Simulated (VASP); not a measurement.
Calculation: PBE GGA with D3 dispersion (Becke-Johnson damping), VASP's PBE PAW potentials (set 64) (plane waves; VASP).

A VASP calculation is set up with these files.

**KPOINTS**
```
k-points along high-symmetry lines
15
Line-mode
Reciprocal
  0.000000   0.000000   0.000000 ! GAMMA
  0.500000   0.000000   0.500000 ! X

  0.500000   0.000000   0.500000 ! X
  0.625000   0.250000   0.625000 ! U

  0.375000   0.375000   0.750000 ! K
  0.000000   0.000000   0.000000 ! GAMMA

  0.000000   0.000000   0.000000 ! GAMMA
  0.500000   0.500000   0.500000 ! L

  0.500000   0.500000   0.500000 ! L
  0.500000   0.250000   0.750000 ! W

  0.500000   0.250000   0.750000 ! W
  0.500000   0.000000   0.500000 ! X
```

File POSCAR:
```
Be2C
3.0242420
  0.0000000000   0.7071066891   0.7071066891
  0.7071066891   0.0000000000   0.7071066891
  0.7071066891   0.7071066891   0.0000000000
Be C
2 1
Cartesian
  0.3535533446   0.3535533446   0.3535533446
  1.0606600337   1.0606600337   1.0606600337
  0.0000000000   0.0000000000   0.0000000000
```

INCAR:
```
SYSTEM = Be2C
PREC = Accurate
ENCUT = 520
EDIFF = 1E-7
NELM = 100
ALGO = Normal
LREAL = .FALSE.
LASPH = .TRUE.
ISMEAR = 0
SIGMA = 0.05
GGA = PE
IVDW = 12
LWAVE = .FALSE.
LCHARG = .FALSE.
LORBIT = 11
ICHARG = 11
```

POTCAR, in this order: Be C (PBE.64 set). Program: vasp_std. Read from the step before: CHGCAR.

Output of the run:

File OUTCAR:
```
 ion  position               nearest neighbor table
   1  0.250  0.250  0.250-   3 1.85   3 1.85   3 1.85   3 1.85   2 2.14   2 2.14   2 2.14   2 2.14
                             2 2.14   2 2.14
   2  0.750  0.750  0.750-   3 1.85   3 1.85   3 1.85   3 1.85   1 2.14   1 2.14   1 2.14   1 2.14
                             1 2.14   1 2.14
   3  0.000  0.000  0.000-   2 1.85   2 1.85   2 1.85   1 1.85   2 1.85   1 1.85   1 1.85   1 1.85
  LATTYP: Found a face centered cubic cell.
 ALAT       =     4.2769234956
 Subroutine PRICEL returns:
 Original cell was already a primitive cell.
 Subroutine GETGRP returns: Found 48 space group operations
The static configuration has the point symmetry O_h .
The dynamic configuration has the point symmetry O_h .
 Subroutine INISYM returns: Found 48 space group operations
   k-points           NKPTS =     90   k-points in BZ     NKDIM =     90   number of bands    NBANDS=      8
   number of dos      NEDOS =    301   number of ions     NIONS =      3
   total plane-waves  NPLWV =  13824
   dimension x,y,z NGX =    24 NGY =   24 NGZ =   24
   dimension x,y,z NGXF=    48 NGYF=   48 NGZF=   48
   ions per type =               2   1
   PREC   = accura    normal or accurate (medium, high low for compatibility)
   ISTART =      0    job   : 0-new  1-cont  2-samecut
   ICHARG =     11    charge: 1-file 2-atom 10-const
   ISPIN  =      1    spin polarized calculation?
   LNONCOLLINEAR =      F non collinear calculations
   LSORBIT =      F    spin-orbit coupling
   INIWAV =      1    electr: 0-lowe 1-rand  2-diag
   ENCUT  =  520.0 eV  38.22 Ry    6.18 a.u.   5.62  5.62  5.62*2*pi/ulx,y,z
   NELM   =    100;   NELMIN=  2; NELMDL= -5     # of ELM steps
   EDIFF  = 0.1E-06   stopping-criterion for ELM
   LREAL  =      F    real-space projection
   NLSPLINE    = F    spline interpolate recip. space projectors
   LMAXMIX     =    2 max onsite mixed and CHGCAR
   VOSKOWN=      0    Vosko Wilk Nusair interpolation
   EDIFFG = 0.1E-05   stopping-criterion for IOM
   NSW    =      0    number of steps for IOM
   NBLOCK =      1;   KBLOCK =      1    inner block; outer block
   IBRION =     -1    ionic relax: 0-MD 1-quasi-New 2-CG
   NFREE  =      0    steps in history (QN), initial steepest desc. (CG)
   ISIF   =      2    stress and relaxation
   ISYM   =      2    0-nonsym 1-usesym 2-fastsym
   TEIN   =    0.0    initial temperature
   TEBEG  =    0.0;   TEEND  =   0.0 temperature during run
   SMASS  =  -3.00    Nose mass-parameter (am)
   PSTRESS=    0.0 pullay stress
   NELECT =       8.0000    total number of electrons
   EFERMI =   0.00;   METHOD = LEGACY
   ISMEAR =     0;   SIGMA  =   0.05  broadening in eV -4-tet -1-fermi 0-gaus
   IALGO  =     38    algorithm
   LDIAG  =      T    sub-space diagonalisation (order eigenvalues)
   IMIX   =      4    mixing-type and parameters
     AMIX     =   0.40;   BMIX     =  1.00
     AMIX_MAG =   1.60;   BMIX_MAG =  1.00
     AMIN     =   0.10
   GGA     = PE    functional components
   VOSKOWN =     0    Vosko Wilk Nusair interpolation
   LHFCALC =     F    Hartree Fock is set to
   LHFONE  =     F    Hartree Fock one center treatment
   AEXX    =    0.0000 exact exchange contribution
   IVDW    =    12    specifies the selected vdW correction
   LEPSILON=     F    determine dielectric tensor
   LRPA    =     F    only Hartree local field effects (RPA)
  energy-cutoff  :      520.00
  volume of cell :       19.56
      direct lattice vectors                 reciprocal lattice vectors
     0.000000000  2.138461748  2.138461748    -0.233812927  0.233812927  0.233812927
     2.138461748  0.000000000  2.138461748     0.233812927 -0.233812927  0.233812927
     2.138461748  2.138461748  0.000000000     0.233812927  0.233812927 -0.233812927
 k-point     1 :   0.0000 0.0000 0.0000  plane waves:     531
 k-point     2 :   0.0357 0.0000 0.0357  plane waves:     532
 k-point     3 :   0.0714 0.0000 0.0714  plane waves:     532
 k-point     4 :   0.1071 0.0000 0.1071  plane waves:     532
 k-point     5 :   0.1429 0.0000 0.1429  plane waves:     536
 k-point     6 :   0.1786 0.0000 0.1786  plane waves:     532
 k-point     7 :   0.2143 0.0000 0.2143  plane waves:     528
...
```

### OSZICAR
```
       N       E                     dE             d eps       ncg     rms          rms(c)
DAV:   1     0.701025776995E+01    0.70103E+01   -0.41185E+03  1440   0.909E+02
DAV:   2    -0.151216766322E+02   -0.22132E+02   -0.20816E+02  2272   0.127E+02
DAV:   3    -0.155399164142E+02   -0.41824E+00   -0.39289E+00  1816   0.160E+01
DAV:   4    -0.155426122632E+02   -0.26958E-02   -0.26958E-02  2216   0.115E+00
DAV:   5    -0.155426221989E+02   -0.99357E-05   -0.99357E-05  1832   0.410E-02
DAV:   6    -0.155426223172E+02   -0.11836E-06   -0.11836E-06  2192   0.346E-03
DAV:   7    -0.155426223192E+02   -0.19378E-08   -0.19379E-08  1880   0.322E-04
   1 F= -.16514403E+02 E0= -.16514403E+02  d E =-.904660E-15
```

**OUTCAR**
```
 val. band max:        8.0883425519   @ k =   0.0000   0.0000   0.0000

 cond. band min:       9.2610070413   @ k =   0.5000   0.0000   0.5000



 k-point     1 :       0.0000    0.0000    0.0000
  band No.  band energies     occupation
      1      -7.2207      2.00000
      2       8.0883      2.00000
      3       8.0883      2.00000
      4       8.0883      2.00000
      5      12.2842      0.00000
      6      12.2842      0.00000
      7      12.2842      0.00000
      8      15.2467      0.00000

 k-point     2 :       0.0357    0.0000    0.0357
  band No.  band energies     occupation
      1      -7.1930      2.00000
      2       7.9323      2.00000
      3       7.9323      2.00000
      4       7.9920      2.00000
      5      12.3048      0.00000
      6      12.4682      0.00000
      7      12.4682      0.00000
      8      15.3004      0.00000

 k-point     3 :       0.0714    0.0000    0.0714
  band No.  band energies     occupation
      1      -7.1099      2.00000
      2       7.5327      2.00000
      3       7.5327      2.00000
      4       7.7186      2.00000
      5      12.3658      0.00000
      6      12.9505      0.00000
      7      12.9505      0.00000
      8      15.3995      0.00000

 k-point     4 :       0.1071    0.0000    0.1071
  band No.  band energies     occupation
      1      -6.9720      2.00000
      2       7.0093      2.00000
      3       7.0093      2.00000
      4       7.3050      2.00000
      5      12.4649      0.00000
      6      13.6091      0.00000
      7      13.6091      0.00000
      8      15.3453      0.00000

 k-point     5 :       0.1429    0.0000    0.1429
  band No.  band energies     occupation
      1      -6.7804      2.00000
      2       6.4452      2.00000
      3       6.4452      2.00000
      4       6.7905      2.00000
      5      12.5979      0.00000
      6      14.3579      0.00000
      7      14.3579      0.00000
      8      14.8978      0.00000
...
```

The density is held fixed in this step, so its total energy and stress have no physical meaning.

The compound is Be2C in the antifluorite structure. It was relaxed first.
